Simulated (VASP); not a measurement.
Output of a VASP run:

OUTCAR:
```
 ion  position               nearest neighbor table
   1  0.000  0.000  0.500-   2 2.15   3 2.15   2 2.15   3 2.15   3 2.15   2 2.15
   2  0.333  0.667  0.575-   1 2.15   1 2.15   1 2.15   3 3.03   3 3.03   3 3.03
   3  0.667  0.333  0.425-   1 2.15   1 2.15   1 2.15   2 3.03   2 3.03   2 3.03
  LATTYP: Found a hexagonal cell.
 ALAT       =     3.0393700000
 C/A-ratio  =     5.4192760342
 Subroutine PRICEL returns:
 Original cell was already a primitive cell.
 Subroutine GETGRP returns: Found 12 space group operations
The static configuration has the point symmetry D_3d.
The dynamic configuration has the point symmetry D_3d.
The overall configuration has the point symmetry D_3d.
 Subroutine INISYM returns: Found 12 space group operations
 Subroutine IBZKPT returns following result:
 Found     19 irreducible k-points:

 Following reciprocal coordinates:
            Coordinates               Weight
  0.000000  0.000000  0.000000      1.000000
  0.083333  0.000000  0.000000      6.000000
  0.166667  0.000000  0.000000      6.000000
  0.250000  0.000000  0.000000      6.000000
  0.333333  0.000000  0.000000      6.000000
  0.416667  0.000000  0.000000      6.000000
  0.500000  0.000000  0.000000      3.000000
  0.083333  0.083333  0.000000      6.000000
  0.166667  0.083333  0.000000     12.000000
  0.250000  0.083333  0.000000     12.000000
  0.333333  0.083333  0.000000     12.000000
  0.416667  0.083333  0.000000     12.000000
  0.166667  0.166667  0.000000      6.000000
  0.250000  0.166667  0.000000     12.000000
  0.333333  0.166667  0.000000     12.000000
  0.416667  0.166667  0.000000      6.000000
  0.250000  0.250000  0.000000      6.000000
  0.333333  0.250000  0.000000     12.000000
  0.333333  0.333333  0.000000      2.000000
   k-points           NKPTS =     19   k-points in BZ     NKDIM =     19   number of bands    NBANDS=     38
   number of dos      NEDOS =    301   number of ions     NIONS =      3
   total plane-waves  NPLWV =  43200
   dimension x,y,z NGX =    20 NGY =   20 NGZ =  108
   dimension x,y,z NGXF=    40 NGYF=   40 NGZF=  216
   ions per type =               1   2
   PREC   = accura    normal or accurate (medium, high low for compatibility)
   ISTART =      0    job   : 0-new  1-cont  2-samecut
   ICHARG =      2    charge: 1-file 2-atom 10-const
   ISPIN  =      1    spin polarized calculation?
   LNONCOLLINEAR =      T non collinear calculations
   LSORBIT =      T    spin-orbit coupling
   INIWAV =      1    electr: 0-lowe 1-rand  2-diag
   ENCUT  =  400.0 eV  29.40 Ry    5.42 a.u.   4.96  4.96 26.86*2*pi/ulx,y,z
   NELM   =    100;   NELMIN=  2; NELMDL= -5     # of ELM steps
   EDIFF  = 0.1E-05   stopping-criterion for ELM
   LREAL  =      F    real-space projection
   NLSPLINE    = F    spline interpolate recip. space projectors
   LMAXMIX     =    4 max onsite mixed and CHGCAR
   VOSKOWN=      0    Vosko Wilk Nusair interpolation
   EDIFFG = 0.1E-04   stopping-criterion for IOM
   NSW    =      0    number of steps for IOM
   NBLOCK =      1;   KBLOCK =      1    inner block; outer block
   IBRION =     -1    ionic relax: 0-MD 1-quasi-New 2-CG
   NFREE  =      0    steps in history (QN), initial steepest desc. (CG)
   ISIF   =      2    stress and relaxation
   ISYM   =      2    0-nonsym 1-usesym 2-fastsym
   TEIN   =    0.0    initial temperature
   TEBEG  =    0.0;   TEEND  =   0.0 temperature during run
   SMASS  =  -3.00    Nose mass-parameter (am)
   PSTRESS=    0.0 pullay stress
   NELECT =      30.0000    total number of electrons
   EFERMI =   0.00;   METHOD = LEGACY
   ISMEAR =    -1;   SIGMA  =   0.10  broadening in eV -4-tet -1-fermi 0-gaus
   IALGO  =     38    algorithm
   LDIAG  =      T    sub-space diagonalisation (order eigenvalues)
   IMIX   =      4    mixing-type and parameters
     AMIX     =   0.40;   BMIX     =  1.00
     AMIX_MAG =   1.60;   BMIX_MAG =  1.00
     AMIN     =   0.10
   GGA     = PE    functional components
   VOSKOWN =     0    Vosko Wilk Nusair interpolation
...
```

**OSZICAR**
```
       N       E                     dE             d eps       ncg     rms          rms(c)
DAV:   1     0.255051198949E+03    0.25505E+03   -0.15102E+04  1916   0.116E+03
DAV:   2    -0.505250813340E+01   -0.26010E+03   -0.25388E+03  1840   0.443E+02
DAV:   3    -0.315764844547E+02   -0.26524E+02   -0.25869E+02  2160   0.103E+02
DAV:   4    -0.345662036472E+02   -0.29897E+01   -0.29110E+01  2562   0.337E+01
DAV:   5    -0.347539911125E+02   -0.18779E+00   -0.18413E+00  2328   0.649E+00    0.155E+01
DAV:   6    -0.288684659124E+02    0.58855E+01   -0.39356E+01  1966   0.398E+01    0.467E+00
DAV:   7    -0.288475866826E+02    0.20879E-01   -0.29736E+00  2392   0.120E+01    0.291E+00
DAV:   8    -0.288379134392E+02    0.96732E-02   -0.32849E-01  2250   0.353E+00    0.133E+00
DAV:   9    -0.288366082294E+02    0.13052E-02   -0.64034E-02  2216   0.201E+00    0.615E-01
DAV:  10    -0.288371994509E+02   -0.59122E-03   -0.52865E-03  2560   0.620E-01    0.328E-01
DAV:  11    -0.288368639739E+02    0.33548E-03   -0.31967E-03  1912   0.435E-01    0.592E-02
DAV:  12    -0.288365269779E+02    0.33700E-03   -0.96394E-04  2248   0.192E-01    0.636E-02
DAV:  13    -0.288363005950E+02    0.22638E-03   -0.22784E-04  1984   0.106E-01    0.225E-02
DAV:  14    -0.288362197018E+02    0.80893E-04   -0.76159E-05  2184   0.499E-02    0.173E-02
DAV:  15    -0.288363191520E+02   -0.99450E-04   -0.32034E-05  1872   0.314E-02    0.111E-02
DAV:  16    -0.288364289985E+02   -0.10985E-03   -0.12670E-05  1656   0.177E-02    0.877E-03
DAV:  17    -0.288365703579E+02   -0.14136E-03   -0.12481E-05  1640   0.171E-02    0.381E-03
DAV:  18    -0.288366370723E+02   -0.66714E-04   -0.28101E-06  1368   0.107E-02    0.418E-03
DAV:  19    -0.288366506987E+02   -0.13626E-04   -0.46876E-07  1152   0.623E-03    0.319E-03
DAV:  20    -0.288366612276E+02   -0.10529E-04   -0.58804E-07  1176   0.485E-03    0.140E-03
DAV:  21    -0.288366645681E+02   -0.33405E-05   -0.28581E-07  1112   0.374E-03    0.111E-03
DAV:  22    -0.288366650472E+02   -0.47917E-06   -0.80183E-08  1040   0.303E-03
   1 F= -.28836665E+02 E0= -.28789194E+02  d E =-.949419E-01  mag=    -0.0000     0.0000     0.0000
```

**OUTCAR**
```
------------------------ aborting loop because EDIFF is reached ----------------------------------------
  FORCE on cell =-STRESS in cart. coord.  units (eV):
  Direction    XX          YY          ZZ          XY          YZ          ZX
  --------------------------------------------------------------------------------------
  Total        2.5592460      2.5592448     -1.4402786     -0.0000000     -0.0000000      0.0000000
  in kB       31.1171702     31.1171553    -17.5119529     -0.0000000     -0.0000000      0.0000000
  external PRESSURE =      14.9074576 kB  Pullay stress =       0.0000000 kB
  volume of cell :      131.77
      direct lattice vectors                 reciprocal lattice vectors
     3.039370000  0.000000000  0.000000000     0.329015553  0.189957263  0.000000000
    -1.519685000  2.632171000  0.000000000     0.000000000  0.379914527  0.000000000
     0.000000000  0.000000000 16.471185000     0.000000000  0.000000000  0.060712086
 POSITION                                       TOTAL-FORCE (eV/Angst)
 -----------------------------------------------------------------------------------
      0.00000      0.00000      8.23559        -0.000000      0.000000      0.000000
     -0.00000      1.75478      9.47118        -0.000000      0.000000     -0.439530
      1.51969      0.87739      7.00001         0.000000      0.000000      0.439530
 -----------------------------------------------------------------------------------
    total drift:                                0.000000      0.000000      0.000000
  FREE ENERGIE OF THE ION-ELECTRON SYSTEM (eV)
  ---------------------------------------------------
  free  energy   TOTEN  =       -28.8366650472 eV

  energy  without entropy=      -28.7417231264  energy(sigma->0) =      -28.78919409

 total charge

# of ion       s       p       d       tot
------------------------------------------
    1        0.901   1.567   0.000   2.468
    2        2.190   6.040   2.475  10.704
    3        2.190   6.040   2.475  10.704
--------------------------------------------------
tot          5.280  13.647   4.950  23.876

 magnetization (x)

# of ion       s       p       d       tot
------------------------------------------
    1        0.000   0.000   0.000   0.000
    2        0.000   0.000   0.000   0.000
    3        0.000   0.000   0.000   0.000
--------------------------------------------------
tot          0.000   0.000   0.000   0.000

 magnetization (y)

# of ion       s       p       d       tot
------------------------------------------
    1        0.000   0.000   0.000   0.000
    2        0.000   0.000  -0.000   0.000
    3        0.000  -0.000  -0.000  -0.000
--------------------------------------------------
tot          0.000   0.000  -0.000   0.000

 magnetization (z)

# of ion       s       p       d       tot
------------------------------------------
    1        0.000   0.000   0.000   0.000
    2        0.000   0.000   0.000   0.000
    3        0.000   0.000   0.000   0.000
--------------------------------------------------
tot          0.000   0.000   0.000   0.000

 Ion:    1  E_soc:     -0.0000779

 Ion:    2  E_soc:     -0.1748838

 Ion:    3  E_soc:     -0.1748838
```
(Selected blocks of OUTCAR.)

**POSCAR**
```
Nb2C
1
    3.0393700000     0.0000000000     0.0000000000
   -1.5196850000     2.6321710000     0.0000000000
    0.0000000000     0.0000000000    16.4711850000
C Nb
1 2
Direct
  0.0000000000   0.0000000000   0.5000000000
  0.3333330000   0.6666670000   0.5750150000
  0.6666670000   0.3333330000   0.4249850000
```

Q: Write an INCAR and KPOINTS that could have produced this output.

A: Several could match; the one computed here: the input of the run itself, PBE GGA with spin-orbit coupling, plane waves, VASP's PBE PAW potentials (set 64).

KPOINTS:
```
kpoints
0
gamma
 12 12 1
```

**INCAR**
```
SYSTEM = Nb2C
PREC = Accurate
ENCUT = 400
EDIFF = 1E-6
NELM = 100
ALGO = Normal
LREAL = .FALSE.
LASPH = .TRUE.
ISMEAR = -1
SIGMA = 0.1
GGA = PE
LMAXMIX = 4
LWAVE = .FALSE.
LCHARG = .FALSE.
ISIF = 2
LSORBIT = .TRUE.
LNONCOLLINEAR = .TRUE.
MAGMOM = 0.0 0.0 0.0 0.0 0.0 0.0 0.0 0.0 0.0
GGA_COMPAT = .FALSE.
LORBIT = 11
```

POTCAR, in this order: C Nb_sv (PBE.64 set). Program: vasp_ncl.

At this cut-off the stress carries a Pulay error, which pulls relaxed volumes low. The cell holds a wide vacuum, so values per volume refer to the whole cell.

The cell is a sheet with vacuum, built from a generated structure.
